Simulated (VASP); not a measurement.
Calculation: r2SCAN+rVV10, VASP's PBE PAW potentials (set 64) (plane waves; VASP).

Input for VASP

**INCAR**
```
LASPH = T   # aspherical one-centre terms
LMAXMIX = 4
SYSTEM = MnSb
ALGO = Normal   # blocked Davidson
SIGMA = 0.1   # width (eV)
EDIFF = 1E-6
LWAVE = F
ISPIN = 2   # spin-polarised
EDIFFG = -0.02   # ionic stop
LCHARG = F
LREAL = F   # projection in real space or not
METAGGA = R2SCAN
PREC = Accurate
ENCUT = 520   # plane-wave cut-off (eV)
IBRION = 2
LMIXTAU = T
CPARAM = 0.0093
BPARAM = 11.95
LORBIT = 10
LUSE_VDW = T
ISMEAR = 1
ISIF = 3
MAGMOM = 3.8 3.8 -0.2 -0.2
NSW = 60   # most ionic steps
NELM = 100   # most electronic steps
```

KPOINTS:
```
Automatic mesh
0
Gamma
8 8 5
0 0 0
```

POSCAR:
```
MnSb
1
    2.0706287884    -3.5864343474     0.0000000000
    2.0706287884     3.5864343474     0.0000000000
    0.0000000000     0.0000000000     5.7239332908
Mn Sb
2 2
Direct
  0.0000000000   0.0000000000   0.5000000000
  0.0000000000   0.0000000000   0.0000000000
  0.3333330000   0.6666670000   0.2500000000
  0.6666670000   0.3333330000   0.7500000000
```

POTCAR, in this order: Mn_pv Sb (PBE.64 set). Program: vasp_std.

Output of the run:

**OSZICAR**
```
       N       E                     dE             d eps       ncg     rms          rms(c)
DAV:   1     0.263945489391E+03    0.26395E+03   -0.19680E+04  3528   0.142E+03
DAV:   2    -0.695594082245E+02   -0.33350E+03   -0.32153E+03  3208   0.392E+02
DAV:   3    -0.876373294809E+02   -0.18078E+02   -0.17571E+02  3720   0.995E+01
DAV:   4    -0.880544608975E+02   -0.41713E+00   -0.41573E+00  3438   0.143E+01
DAV:   5    -0.880625685644E+02   -0.81077E-02   -0.81065E-02  3684   0.239E+00    0.149E+01
DAV:   6    -0.845179517480E+02    0.35446E+01   -0.31802E+01  3378   0.631E+01    0.183E+01
DAV:   7    -0.812133339713E+02    0.33046E+01   -0.63201E+00  3270   0.307E+01    0.620E+00
DAV:   8    -0.808934269535E+02    0.31991E+00   -0.86471E-01  3332   0.659E+00    0.379E+00
DAV:   9    -0.807821920221E+02    0.11123E+00   -0.34346E-01  3338   0.461E+00    0.178E+00
DAV:  10    -0.809705239908E+02   -0.18833E+00   -0.10993E-01  3230   0.281E+00    0.764E-01
DAV:  11    -0.810083764676E+02   -0.37852E-01   -0.22718E-02  3424   0.105E+00    0.278E-01
DAV:  12    -0.810157819744E+02   -0.74055E-02   -0.55909E-03  3272   0.519E-01    0.122E-01
DAV:  13    -0.810166061223E+02   -0.82415E-03   -0.72501E-04  3374   0.167E-01    0.683E-02
DAV:  14    -0.810166475742E+02   -0.41452E-04   -0.12264E-04  3280   0.829E-02    0.418E-02
DAV:  15    -0.810166304046E+02    0.17170E-04   -0.80168E-05  3210   0.634E-02    0.259E-02
DAV:  16    -0.810166553118E+02   -0.24907E-04   -0.46545E-06  3334   0.193E-02    0.188E-02
DAV:  17    -0.810166800393E+02   -0.24727E-04   -0.10057E-05  3212   0.241E-02    0.407E-03
DAV:  18    -0.810166931136E+02   -0.13074E-04   -0.22144E-06  2656   0.108E-02    0.189E-03
DAV:  19    -0.810166917981E+02    0.13155E-05   -0.16830E-07  1642   0.317E-03    0.610E-04
DAV:  20    -0.810166924682E+02   -0.67003E-06   -0.22286E-08  1632   0.116E-03
   1 F= -.81016692E+02 E0= -.81016753E+02  d E =-.810167E+02  mag=     7.2511
       N       E                     dE             d eps       ncg     rms          rms(c)
DAV:   1    -0.810535769633E+02   -0.36885E-01   -0.47950E-01  3326   0.834E+00    0.185E+00
DAV:   2    -0.810320864353E+02    0.21491E-01   -0.26503E-01  3380   0.639E+00    0.203E+00
DAV:   3    -0.810186194124E+02    0.13467E-01   -0.34351E-02  3400   0.240E+00    0.290E-01
DAV:   4    -0.810177792570E+02    0.84016E-03   -0.38121E-03  3570   0.473E-01    0.177E-01
DAV:   5    -0.810174705436E+02    0.30871E-03   -0.15008E-03  3294   0.314E-01    0.633E-02
DAV:   6    -0.810174625056E+02    0.80380E-05   -0.51453E-05  3218   0.549E-02    0.406E-02
DAV:   7    -0.810174465547E+02    0.15951E-04   -0.20928E-05  3266   0.370E-02    0.144E-02
DAV:   8    -0.810174316603E+02    0.14894E-04   -0.68546E-06  3172   0.235E-02    0.382E-03
DAV:   9    -0.810174294143E+02    0.22460E-05   -0.50965E-07  1688   0.703E-03    0.155E-03
DAV:  10    -0.810174294184E+02   -0.40636E-08   -0.13840E-07  1594   0.285E-03
   2 F= -.81017429E+02 E0= -.81017719E+02  d E =-.736950E-03  mag=     7.2288
```

**OUTCAR**
```
------------------------ aborting loop because EDIFF is reached ----------------------------------------
  FORCE on cell =-STRESS in cart. coord.  units (eV):
  Direction    XX          YY          ZZ          XY          YZ          ZX
  --------------------------------------------------------------------------------------
  Total        0.0441649      0.0441649      0.0772997      0.0000000     -0.0000000      0.0000000
  in kB        0.8383799      0.8383799      1.4673759      0.0000000     -0.0000000      0.0000000
  external PRESSURE =       1.0480452 kB  Pullay stress =       0.0000000 kB
  volume of cell :       84.40
      direct lattice vectors                 reciprocal lattice vectors
     2.064685354 -3.576140017 -0.000000000     0.242167650 -0.139815555  0.000000000
     2.064685354  3.576140017  0.000000000     0.242167650  0.139815555  0.000000000
    -0.000000000  0.000000000  5.715423096     0.000000000 -0.000000000  0.174965175
 POSITION                                       TOTAL-FORCE (eV/Angst)
 -----------------------------------------------------------------------------------
     -0.00000      0.00000      2.85771        -0.000000     -0.000000      0.000000
     -0.00000      0.00000      5.71542         0.000000     -0.000000      0.000000
      2.06469      1.19205      1.42886         0.000000      0.000000     -0.000000
      2.06469     -1.19205      4.28657        -0.000000     -0.000000      0.000000
 -----------------------------------------------------------------------------------
    total drift:                                0.000000     -0.000000      0.000000
  FREE ENERGIE OF THE ION-ELECTRON SYSTEM (eV)
  ---------------------------------------------------
  free  energy   TOTEN  =       -81.0174294184 eV

  energy  without entropy=      -81.0182976053  energy(sigma->0) =      -81.01771881

 total charge

# of ion       s       p       d       tot
------------------------------------------
    1        0.298   6.230   4.986  11.514
    2        0.298   6.230   4.986  11.514
    3        1.124   1.316   0.042   2.481
    4        1.124   1.316   0.042   2.481
--------------------------------------------------
tot          2.845  15.091  10.055  27.991

 magnetization (x)

# of ion       s       p       d       tot
------------------------------------------
    1        0.042   0.033   3.683   3.757
    2        0.042   0.033   3.683   3.757
    3        0.011  -0.201   0.005  -0.185
    4        0.011  -0.201   0.005  -0.185
--------------------------------------------------
tot          0.107  -0.337   7.374   7.144

 reached required accuracy - stopping structural energy minimisation
```
(Selected blocks of OUTCAR.)

### CONTCAR
```
MnSb
   1.00000000000000
     2.0646853542816368   -3.5761400168270692   -0.0000000000000000
     2.0646853542816368    3.5761400168270692    0.0000000000000000
    -0.0000000000000000    0.0000000000000000    5.7154230959062602
  Mn              Sb
     2     2
Direct
     0.0000000000000000    0.0000000000000000    0.5000000000000000
     0.0000000000000000    0.0000000000000000    1.0000000000000000
     0.3333330000000032    0.6666669999999968    0.2500000000000000
     0.6666669999999968    0.3333330000000032    0.7500000000000000
```

The compound is MnSb in the NiAs type structure. This run relaxes it. Symmetry was kept, so distortions that lower it aren't found. The start is the result of an earlier pass.
